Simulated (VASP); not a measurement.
Input:

```yaml
crystal:
  lattice:
    - [0.00000, 3.16418, 3.16418]
    - [3.16418, 0.00000, 3.16418]
    - [3.16418, 3.16418, 0.00000]
  atoms:
    - { symbol: Mg, position: [0.27370, 0.27370, 0.22630] }
    - { symbol: Mg, position: [0.75000, 0.75000, 0.75000] }
    - { symbol: Si, position: [0.00000, 0.00000, 0.00000] }
```

Computed with r2SCAN meta-GGA, VASP's PBE PAW potentials (set 64) (plane waves; VASP 6.6.1). Numerical set-up: 480 eV cut-off, 6×6×6 Γ-centred mesh, Gaussian smearing of 0.050 eV, potentials Mg Si.

### Question
What does the run give for the energy per atom (σ→0), largest force?

### Answer

```
Property                        Result
---------------------  ---------------
energy per atom (σ→0)   -5.873 eV/atom
largest force          0.01320 Ha/bohr
```

Only differences to runs with the same potentials and settings are physical.

The compound is Mg2Si in the antifluorite structure. This cell was strained or had an atom moved on purpose.
